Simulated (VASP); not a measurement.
KCl (rock salt) is relaxed at rising pressure, each step from the one before. Symmetry mostly holds the structure type, and other phases were not tried. The mesh follows the cell, and a change of mesh leaves a small step in the series.

Data:

```cif
data_Cl4K4
_chemical_formula_sum 'K4 Cl4'
_space_group_name_H-M_alt 'Fm-3m'
_space_group_IT_number 225
_space_group_name_Hall '-F 4 2 3'
_cell_length_a 6.25120
_cell_length_b 6.25120
_cell_length_c 6.25120
_cell_angle_alpha 90.000
_cell_angle_beta 90.000
_cell_angle_gamma 90.000
loop_
_atom_site_label
_atom_site_type_symbol
_atom_site_symmetry_multiplicity
_atom_site_Wyckoff_symbol
_atom_site_fract_x
_atom_site_fract_y
_atom_site_fract_z
_atom_site_occupancy
K1 K 4 a 0.00000 0.00000 0.00000 1
Cl1 Cl 4 b 0.50000 0.50000 0.50000 1
```
(The calculation used a cell of 2 atoms; values per cell refer to that cell.)

Method: PBEsol GGA, VASP's PBE PAW potentials (set 64) (plane waves; VASP). Numerical set-up: 500 eV cut-off, 7×7×7 Γ-centred mesh, Gaussian smearing of 0.050 eV, potentials K_sv Cl.

```
P (GPa)  V (Å³/atom)  H − H(0) (eV/atom)  space group  k-mesh
-------  -----------  ------------------  -----------  ------
0              30.54               0.000        Fm-3m   7×7×7
5         (withheld)          (withheld)        Fm-3m   8×8×8
10             23.22               1.625        Fm-3m   8×8×8
20        (withheld)          (withheld)        Fm-3m   8×8×8
30             18.80               4.204        Fm-3m   9×9×9
45             17.11               5.880        Fm-3m   9×9×9
```

Fill in the missing entries.

- 20, V (Å³/atom): 20.51
- 20, H − H(0) (eV/atom): 2.981
- 5, V (Å³/atom): 25.62
- 5, H − H(0) (eV/atom): 0.865

Pressures at which the relaxation failed are left out.

The compound is KCl in the rock salt structure.
